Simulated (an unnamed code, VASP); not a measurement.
## TaN (TaN strained to the junction's net) in two plane-wave programs

One calculation is typed for both programs; each brings its own data sets. How far apart do they land? The cell is generated by rule, not measured, and may not be a known phase. The structure shown is the end of the unnamed-code relaxation below.

Method: plane waves, with VASP 6.6.1 beside it; PBE with D3(BJ), in the unnamed code.

## Step 1: Set-up

It takes space group R-3m (No. 166, trigonal). The conventional cell has a = 3.120 Å, b = 3.120 Å, c = 7.527 Å, α = 90.00°, β = 90.00°, γ = 120.00°. Nearest to Ta lie 6 N at 2.20 Å. N has 6 Ta at 2.20 Å nearest. Farther neighbours and most contacts between anions are not listed.

## Step 2: unnamed code: relaxation, PBE with D3(BJ)

The unnamed code runs on its default PAW (the set named soft_2) files.

This run makes the geometry at which the two programs are then compared.

input.yaml

```yaml
crystal:
  lattice:
    - [3.12, 0.0, 0.0]
    - [-1.56, 2.7019992598, 0.0]
    - [0.0, 0.0, 7.6649441698]
  atoms:
    - { symbol: Ta, position: [0.0, 0.0, 0.0] }
    - { symbol: "N", position: [0.3333333333, 0.6666666667, 0.1666666667] }
    - { symbol: Ta, position: [0.6666666667, 0.3333333333, 0.3333333333] }
    - { symbol: "N", position: [0.0, 0.0, 0.5] }
    - { symbol: Ta, position: [0.3333333333, 0.6666666667, 0.6666666667] }
    - { symbol: "N", position: [0.6666666667, 0.3333333333, 0.8333333333] }
kpoints:
  mp_grid: { grid: [12, 12, 4] }
scf:
  occupations: { method: fermi_dirac, width: 0.1 }
  max_iter: 150
hamiltonian:
  xc: pbe
  dispersion: d3bj
relax:
  f_tol: 0.01
  max_steps: 40
  cell: { fix: [a, b, angles] }
```

Started as:

```bash
> dft run input.yaml --threads 4 --pin off --max-ram 16384MiB --backend cpu --events-out ev --progress --plain --runs-dir out
```

Numbers of over 12 decimals in the logs are rounded to 6 here.

Log:

```text
Engine: dft, x86_64-unknown-linux-gnu
Pseudopotentials: kind: paw
Pseudopotential: Ta, paw, valence charge 13, recommended cutoff 420 eV (normal), Ta.paw
Pseudopotential: N, paw, valence charge 5, recommended cutoff 420 eV (normal), N.paw
Functional definition: PBE
  parameter kappa = 0.804
  parameter beta = 0.066725
  exchange = pbe_x(kappa = kappa, mu = beta*pi^2/3)
  correlation = pbe_c(beta = beta)
Crystal: 6 atoms, lattice volume = 64.617 Å³
Basis set: ecut = 420 eV, 1249 PW (Γ), exchange–correlation on 48×48×108 points (8 copies of the dense FFT grid, shifted against one another)
Bands: 33, of which v1, the nominal top of the filled ones, is band 27 counted from 1 (26 counted from 0)
Symmetry: 36 space group operations
Space group: R-3m (ITA 166), of the structure as read, at distance tolerance 4.0e-5 Å
k-points: 69 of 576
Non-local potential: Ta, projectors of the file, l = 0: 3, l = 1: 2, l = 2: 2, l = 3: 1
Non-local potential: N, projectors of the file, l = 0: 2, l = 1: 2, l = 2: 1
PAW form: soft (Blöchl's): semilocal exchange-correlation on the pseudo side does not see the compensation charge
PAW one-centre angular grid: Ta, 590 points (default); XC on 64 Gauss nodes
PAW one-centre angular grid: N, 110 points (default); XC on 64 Gauss nodes
Initial density: superposition of atomic densities (neutral atoms: chi_scale 0, normalization atom), corrected by the library's trained network
Initial wavefunctions: pseudopotential atomic-orbital guess
Functional: x = pbe(κ = 0.804, μ = 0.219515), c = pbe(β = 0.066725)
SCF iter   1: F=—  HF=-30956.593280 eV  |F-HF|=—  |Δ(HF+E_count)|=         —  Δρ=1.78e-3  dr2=1.03e-3  ethr=1.77e-3  ⟨swp⟩=5.5  Hψ=20052  notcnv=0  defer=14
automatic band count: the SCF goes on with 39 bands, as 33 were too few: the levels above may hold too much charge
preconditioner: auto → Kerker (q_TF=auto, 2.648 Å⁻¹)  [metal: Δε(μ)=0.056 eV  Ē_g=10.883 eV  σ=0.100 eV  W_gap=0.14  n_scr=24 (ndim 8)  ℏωp=25.3 eV  f_vac=0.000  D(μ)=2.43/eV (n_scr^D=24)]
SCF iter   2: F=—  HF=-30956.593245 eV  |F-HF|=—  |Δ(HF+E_count)|=   3.45e-5  Δρ=9.57e-4  dr2=2.21e-4  ethr=1.91e-6  ⟨swp⟩=2.0  Hψ=5108  notcnv=0  defer=12
SCF iter   3: F=—  HF=-30956.593603 eV  |F-HF|=—  |Δ(HF+E_count)|=   3.58e-4  Δρ=1.82e-4  dr2=1.58e-5  ethr=4.10e-7  ⟨swp⟩=2.0  Hψ=3438  notcnv=0  defer=12
SCF iter   4: F=—  HF=-30956.593646 eV  |F-HF|=—  |Δ(HF+E_count)|=   4.28e-5  Δρ=5.13e-5  dr2=1.13e-6  ethr=2.92e-8  ⟨swp⟩=2.3  Hψ=3476  notcnv=0  defer=12
iter 5 did not close the SCF: its close was put off for the readings that it lacked (scf_convergence_deferred on its scf_iter line)
SCF iter   5: F=-30956.593646 eV  HF=-30956.593646 eV  |F-HF|=8.78e-9  |Δ(HF+E_count)|=   1.79e-7  Δρ=6.40e-6  dr2=1.30e-8  ethr=2.09e-9  ⟨swp⟩=3.0  Hψ=4699  notcnv=0  defer=12
SCF iter   6: F=-30956.593646 eV  HF=-30956.593646 eV  |F-HF|=1.56e-10  |Δ(HF+E_count)|=   1.06e-8  Δρ=1.07e-6  dr2=2.97e-10  ethr=2.41e-11  ⟨swp⟩=2.0  Hψ=7714  notcnv=0
SCF 1 converged in 6 iterations: F = -30956.593646 eV  dr2 = 2.97e-10
  greatest PAW one-centre occupation: 0.999 electrons in one spin orbital (limit 2), on the Ta atom at site 4 (counted from 0), in its partial waves of l = 0
relax step   1: F+E_penalty+E_count = -30956.59364634 eV  Δ(F+E_penalty+E_count) = +0.000e0 eV  max|allowed force component| = 6.518e-27 eV/Å  Δτ_max = 0.0000 Å  P = -7.078 GPa  Ω = 64.617 Å³  fix = [a, b, alpha, beta, gamma]  reactions: a -6.696, b -6.696 GPa  (6 SCF iters, dr2 threshold 1.00e-7 eV, accepted)
[...]
relax step   5: F+E_penalty+E_count = -30956.62291945 eV  Δ(F+E_penalty+E_count) = +3.037e-3 eV  max|allowed force component| = 7.033e-28 eV/Å  Δτ_max = 0.0000 Å  P = -1.212 GPa  Ω = 63.472 Å³  fix = [a, b, alpha, beta, gamma]  reactions: a -1.742, b -1.742 GPa  stress off target by 1.52e-1 GPa on what of the cell is left free  SCF on the basis re-selected at this cell (its energy is not comparable with the rows above)  (8 SCF iters)
[...]
relax step   6: F+E_penalty+E_count = -30956.62299476 eV  Δ(F+E_penalty+E_count) = -7.531e-5 eV  max|allowed force component| = 5.783e-27 eV/Å  Δτ_max = 0.0000 Å  P = -1.098 GPa  Ω = 63.451 Å³  energy of the carried Pulay correction = +6.545e-5 eV  fix = [a, b, alpha, beta, gamma]  reactions: a -1.648, b -1.648 GPa  (6 SCF iters, dr2 threshold 5.78e-8 eV, accepted)
[...]
relax step   7: F+E_penalty+E_count = -30956.62293103 eV  Δ(F+E_penalty+E_count) = +6.372e-5 eV  max|allowed force component| = 4.847e-28 eV/Å  Δτ_max = 0.0000 Å  P = -1.099 GPa  Ω = 63.451 Å³  fix = [a, b, alpha, beta, gamma]  reactions: a -1.648, b -1.648 GPa  stress off target by 1.99e-3 GPa on what of the cell is left free  SCF on the basis re-selected at this cell (its energy is not comparable with the rows above)  (7 SCF iters)
basis re-selected at this cell: Δ(F+E_penalty+E_count) = +6.372e-5 eV, ΔP = -0.001 GPa vs the last step (what re-selecting the basis moved, of the pressure what is left beyond the Pulay correction that the steps carried, after the strain that the cell walked since its last selection, with what the two solves' SCF thresholds leave and, on support functions, any second-order correction that the steps lacked; it is no m [...]
SCF converged after 7 iterations
Free energy (F): -30956.622931 eV
Harris-Foulkes:  -30956.622931 eV  (|F-HF|=1.46e-11)
Internal energy: -30956.546018 eV  (E = F + TS)
E sigma→0 (E₀):  -30956.584474 eV
Entropy (-TS):   -0.076913 eV (-12.819 meV/atom)
Fermi energy:    21.827285 eV
--- Per-component energies (eV) ---
  E_band       = -126.296290
  E_kinetic    = 1505.482967
  E_local      = -1738.665482  (includes V_loc(G=0)·N_el)
  E_nonlocal   = 180.292364
  E_hartree    = 587.045681
  E_xc         = -841.127599
  E_vxc        = -848.942746  (∫ρ·V_xc dr)
  E_paw        = -25573.335185  (= ΣΔE_a)
  E_vpaw       = -398.555403  (= ΣTr[D̂ρ^β])
  E_aug_tail   = 0.000649  (compensation charges beyond the density's cutoff)
  E_ewald      = -5073.388482
  E_disp       = -2.850932  (pairwise vdW)
  E_smearing   = -0.076913  (= −TS)
  E_closure    = 0.000000  (closes the sum)
  Σ components = -30956.622931   (vs F -30956.622931, Δ=0.00e0)
--- Forces (eV/Å), atoms counted from 1 ---
  atom   1  Ta     0.00000000     0.00000000     0.00000000
  atom   2  N      0.00000000     0.00000000     0.00000000
  atom   3  Ta    -0.00000000     0.00000000     0.00000000
  atom   4  N      0.00000000     0.00000000     0.00000000
  atom   5  Ta    -0.00000000     0.00000000     0.00000000
  atom   6  N     -0.00000000    -0.00000000    -0.00000000
  max |Σ_I F_I| component: 1.40e-27 eV/Å
--- Stress (GPa, compression-positive) ---
       -1.648071       0.000000       0.000000
        0.000000      -1.648071      -0.000000
        0.000000      -0.000000      -0.001986
  P = ⅓ Tr σ = -1.0994 GPa (-10.994 kbar)
--- Relaxed structure (5 steps of the walk, 5 accepted, 2 SCFs on fresh bases) ---
  F+E_penalty+E_count = -30956.62293103 eV   max|allowed force component| = 4.847e-28 eV/Å   (the final SCF, on the basis selected at the relaxed cell)
  cell:  # Å, volume = 63.4512 Å³
    - [3.120000, 0, 0]
    - [-1.560000, 2.701999, 0]
    - [0, 0, 7.526617]
  atoms:
    - { symbol: Ta, position: [0, 0, 0] }
    - { symbol: N, position: [0.333333, 0.666667, 0.166667] }
    - { symbol: Ta, position: [0.666667, 0.333333, 0.333333] }
    - { symbol: N, position: [0, 0, 0.500000] }
    - { symbol: Ta, position: [0.333333, 0.666667, 0.666667] }
    - { symbol: N, position: [0.666667, 0.333333, 0.833333] }
```

It took 15 s on 4 threads of Intel Xeon Platinum 8559C (Emerald Rapids), shared host; peak memory 0.53 GiB.

## Step 3: VASP: single point, PBE with D3(BJ)

The same cell, functional, mesh and smearing now go to VASP, with its own data sets.

Lines of VASP's logs that name or quote its potential files are left out.

INCAR

```
SYSTEM = TaN
PREC = Accurate
ENCUT = 600
EDIFF = 1E-06
NELM = 120
ISMEAR = -1
SIGMA = 0.1
LREAL = .FALSE.
ALGO = Normal
GGA = PE
IVDW = 12
NBANDS = 30
LASPH = .TRUE.
LORBIT = 11
LWAVE = .FALSE.
LCHARG = .FALSE.
ISIF = 2
GGA_COMPAT = .FALSE.
KPAR = 2
```

POSCAR

```
TaN
1.0
    3.1200000000      0.0000000000      0.0000000000
   -1.5600000000      2.7019992598      0.0000000000
    0.0000000000      0.0000000000      7.5266167275
Ta N
3 3
Direct
    0.0000000000      0.0000000000      0.0000000000
    0.6666666667      0.3333333333      0.3333333333
    0.3333333333      0.6666666667      0.6666666667
    0.3333333333      0.6666666667      0.1666666667
    0.0000000000      0.0000000000      0.5000000000
    0.6666666667      0.3333333333      0.8333333333
```

KPOINTS

```
Automatic mesh
0
Gamma
12 12 4
0 0 0
```

The projector-augmented-wave data sets are Ta_pv and N (PBE family, release 64).

Started as:

```bash
> mpirun -np 2 vasp_std
```

Log:

```text
[banner, memory and clock lines left out]
running    2 mpi-ranks, on    1 nodes
 distrk:  each k-point on    1 cores,    2 groups
 distr:  one band on    1 cores,    1 groups

 POSCAR found type information on POSCAR TaN
 POSCAR found :  2 types and       6 ions
 LDA part: xc-table for (Slater+PW92), standard interpolation
 POSCAR, INCAR and KPOINTS ok, starting setup
 FFT: planning ... GRIDC
 FFT: planning ... GRID_SOFT
 FFT: planning ... GRID
 WAVECAR not read
 entering main loop
       N       E                     dE             d eps       ncg     rms          rms(c)
DAV:   1     0.484908294823E+03    0.48491E+03   -0.28807E+04  4140   0.189E+03
DAV:   2    -0.422899016887E+02   -0.52720E+03   -0.50986E+03  4778   0.522E+02
DAV:   3    -0.738310829390E+02   -0.31541E+02   -0.30824E+02  5236   0.120E+02
DAV:   4    -0.745630341741E+02   -0.73195E+00   -0.71784E+00  5356   0.164E+01
DAV:   5    -0.745806561315E+02   -0.17622E-01   -0.17520E-01  5290   0.188E+00    0.421E+01
DAV:   6    -0.657490714287E+02    0.88316E+01   -0.51534E+01  5200   0.407E+01    0.188E+01
DAV:   7    -0.655575349138E+02    0.19154E+00   -0.23583E+00  4964   0.879E+00    0.951E+00
DAV:   8    -0.655097322110E+02    0.47803E-01   -0.23928E-01  4906   0.333E+00    0.770E-01
DAV:   9    -0.654993448310E+02    0.10387E-01   -0.56017E-02  5112   0.113E+00    0.214E-01
DAV:  10    -0.654994249203E+02   -0.80089E-04   -0.48462E-03  5236   0.519E-01    0.105E-01
DAV:  11    -0.654991886664E+02    0.23625E-03   -0.80183E-04  5242   0.166E-01    0.255E-02
DAV:  12    -0.654991849406E+02    0.37257E-05   -0.10732E-04  5390   0.571E-02    0.539E-03
DAV:  13    -0.654991844186E+02    0.52201E-06   -0.31235E-06  4384   0.103E-02
   1 F= -.68349245E+02 E0= -.68310710E+02  d E =-.770705E-01
```

Parts of OUTCAR (step 3):

```text
ion  position               nearest neighbor table
   1  0.000  0.000  0.000-   4 2.20   6 2.20   4 2.20   6 2.20   6 2.20   4 2.20   2 3.09   3 3.09
                             3 3.09   2 3.09   3 3.09   2 3.09
   2  0.667  0.333  0.333-   4 2.20   4 2.20   5 2.20   4 2.20   5 2.20   5 2.20   1 3.09   1 3.09
                             1 3.09   3 3.09   3 3.09   3 3.09
   3  0.333  0.667  0.667-   6 2.20   6 2.20   5 2.20   6 2.20   5 2.20   5 2.20   1 3.09   1 3.09
                             1 3.09   2 3.09   2 3.09   2 3.09
   4  0.333  0.667  0.167-   2 2.20   2 2.20   1 2.20   2 2.20   1 2.20   1 2.20
   5  0.000  0.000  0.500-   2 2.20   3 2.20   3 2.20   2 2.20   2 2.20   3 2.20
   6  0.667  0.333  0.833-   3 2.20   3 2.20   1 2.20   3 2.20   1 2.20   1 2.20

  LATTYP: Found a hexagonal cell.
 ALAT       =     3.1200000000
 C/A-ratio  =     2.4123771563

 Subroutine GETGRP returns: Found 12 space group operations
 (whereof 12 operations were pure point group operations)

The static configuration has the point symmetry D_3d.

 Found     69 irreducible k-points:

   k-points           NKPTS =     69   k-points in BZ     NKDIM =     69   number of bands    NBANDS=     30

   dimension x,y,z NGX =    28 NGY =   28 NGZ =   60
   dimension x,y,z NGXF=    56 NGYF=   56 NGZF=  120

   ENCUT  =  600.0 eV  44.10 Ry    6.64 a.u.   6.23  6.23 15.03*2*pi/ulx,y,z

   NELECT =      48.0000    total number of electrons

 k-points in reciprocal lattice and weights: Automatic mesh
   0.00000000  0.00000000  0.00000000       0.002
   0.08333333 -0.00000000  0.00000000       0.010
   0.16666667  0.00000000  0.00000000       0.010
   0.25000000 -0.00000000  0.00000000       0.010
   0.33333333  0.00000000  0.00000000       0.010
   0.41666667  0.00000000  0.00000000       0.010
   0.50000000 -0.00000000  0.00000000       0.005
   0.08333333  0.08333333  0.00000000       0.010
   0.16666667  0.08333333  0.00000000       0.021
[...]
0.33333333  0.25000000  0.50000000       0.021
   0.33333333  0.33333333  0.50000000       0.003

 average (electrostatic) potential at core
       1 -34.7571       2 -34.7571       3 -34.7571       4 -61.1944       5 -61.1944
       6 -61.1944

 E-fermi :   9.5999

 k-point     1 :       0.0000    0.0000    0.0000
  band No.  band energies     occupation
    ...
     24       7.6451      2.00000
     25       9.6501      0.75404
     26       9.6501      0.75404
     27       9.6764      0.63538
     28       9.6764      0.63538
     29      10.2409      0.00328
     30      10.2409      0.00328

 k-point     2 :       0.0833   -0.0000    0.0000
  band No.  band energies     occupation
    ...
     22       7.5295      2.00000
     23       7.7978      2.00000
     24       7.9792      2.00000
     25       8.7166      1.99971
     26       9.3908      1.78011
     27       9.8115      0.21519
     28      10.0236      0.02849
     29      10.4246      0.00052
     30      10.7689      0.00002

 k-point     3 :       0.1667    0.0000    0.0000
  band No.  band energies     occupation
    ...
     23       7.6090      2.00000
     24       8.5759      1.99993
     25       8.7120      1.99972
     26       9.6367      0.81821
     27       9.7055      0.51614
     28      10.9224      0.00000
     29      11.6217      0.00000
     30      11.6847      0.00000

 Edisp (eV)   -2.85006

  Total      -0.34964    -0.34964     0.30123     0.00000    -0.00000    -0.00000
  in kB      -8.82861    -8.82861     7.60632     0.00000    -0.00000    -0.00000
  external pressure =       -3.35 kB  Pullay stress =        0.00 kB

  energy-cutoff  :      600.00
  volume of cell :       63.45
      direct lattice vectors                 reciprocal lattice vectors
     3.120000000  0.000000000  0.000000000     0.320512821  0.185048163  0.000000000
    -1.560000000  2.701999260  0.000000000     0.000000000  0.370096326  0.000000000
     0.000000000  0.000000000  7.526616728     0.000000000  0.000000000  0.132861820

 POSITION                                       TOTAL-FORCE (eV/Angst)
 -----------------------------------------------------------------------------------
      0.00000      0.00000      0.00000        -0.000000     -0.000000     -0.000000
      1.56000      0.90067      2.50887         0.000000      0.000000      0.000000
     -0.00000      1.80133      5.01774         0.000000     -0.000000     -0.000000
     -0.00000      1.80133      1.25444        -0.000000     -0.000000     -0.000000
      0.00000      0.00000      3.76331        -0.000000     -0.000000     -0.000000
      1.56000      0.90067      6.27218        -0.000000     -0.000000     -0.000000
 -----------------------------------------------------------------------------------
    total drift:                               -0.000000      0.000000      0.000000

  FREE ENERGIE OF THE ION-ELECTRON SYSTEM (eV)
  ---------------------------------------------------
  free  energy   TOTEN  =       -68.3492452203 eV

  energy  without entropy=      -68.2721747147  energy(sigma->0) =      -68.31070997

 total charge
# of ion       s       p       d       tot
------------------------------------------
    1        0.275   6.224   2.457   8.956
    2        0.275   6.224   2.457   8.956
    3        0.275   6.224   2.457   8.956
    4        1.227   2.537   0.000   3.764
    5        1.227   2.537   0.000   3.764
    6        1.227   2.537   0.000   3.764
--------------------------------------------------
tot          4.505  26.284   7.370  38.160

[... 3 further parts left out ...]
```

The run ends at a pressure of -0.34 GPa.

## Step 4: Side by side

Known differences besides the potentials themselves: the data sets hold 54 valence electrons in the unnamed code (on its default PAW (the set named soft_2) files) and 48 in VASP; the cutoff is 420 eV in the unnamed code and 600 eV in VASP; the unnamed code's pressure holds a Pulay correction, VASP's none. Total energies have different zeros and are not compared.

Both answers:

```
      quantity  unnamed  VASP  difference
pressure (GPa)   -1.10  -0.34       -0.76
```

## Step 5: Summary of results

```yaml
difference_in_pressure_single_point_pbe_with_d3_bj: -0.76 GPa
```

In words: The difference in pressure is -0.76 GPa (single point, PBE with D3(BJ)), within the 1 GPa picked in this series as the mark of a large difference. The data sets hold unlike numbers of valence electrons (54 in the unnamed code and 48 in VASP), so part of the differences may come from the potentials. Such differences can come from data sets, numerical settings and the points named under the comparisons, not from the functional's error against experiment.

[Lines on the potential files, build, host, timing and source positions are cut from VASP's logs without a mark.]

[Logs are printed without paths, hosts, clocks, repeated set-up lines and the standing remarks that a program may print on its own settings, such as how far it seeks lower states.]

[Hosts, paths, dates, database ids (printed as entryN), source tags and the programs' standing remarks are cut or masked in the printed files.]

[VASP runs that did not converge can be left out without a line of their own.]
